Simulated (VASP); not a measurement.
# CH₂IBr: self-consistent run

CH₂IBr, molecule in box, 5 atoms in the cell. MS2; PAW potentials Br, C, I, H (PBE set).

What the run is for: forces.

## Input

INCAR:
```
ADDGRID = False
ALGO = Normal
EDIFF = 1E-6
EFERMI = MIDGAP
ENCUT = 720
GGA_COMPAT = False
ISIF = 0
ISMEAR = 0
LASPH = True
LCHARG = False
LMIXTAU = True
LREAL = False
LWAVE = False
METAGGA = MS2
NELM = 120
NELMDL = -8
PREC = Accurate
SIGMA = 0.03
```

KPOINTS:
```
k-points
0
Gamma
  1 1 1
```

POSCAR:
```
H2CIBr
1.0
   13.0000000000      0.0000000000      0.0000000000
    0.0000000000     11.0000000000      0.0000000000
    0.0000000000      0.0000000000     12.0000000000
Br C I H
1 1 1 2
Direct
    0.3766923100      0.4773090900      0.5308750000
    0.5178615400      0.4930181800      0.4861666700
    0.6253076900      0.4147454500      0.5988166700
    0.5355769200      0.5890727300      0.4801916700
    0.5270846200      0.4471636400      0.4110166700
```

Commands:
```
cat potpaw_PBE.64/Br/POTCAR potpaw_PBE.64/C/POTCAR potpaw_PBE.64/I/POTCAR potpaw_PBE.64/H/POTCAR > POTCAR
mpirun -np 1 vasp_gam > vasp.out
```

## Result

- Gap on the mesh (eV): 4.567
- Fermi level (eV): -4.091

Levels at the zone centre (eV from the valence top there):

| 1 | 2 | 3 |
|---|---|---|
| -0.066 | 0.000 | 4.567 |

The largest force is 1.670 eV/A.

VASP 6.6.1 took 870 s on 1 core (Intel Xeon Platinum 8488C (Sapphire Rapids)), a shared host.
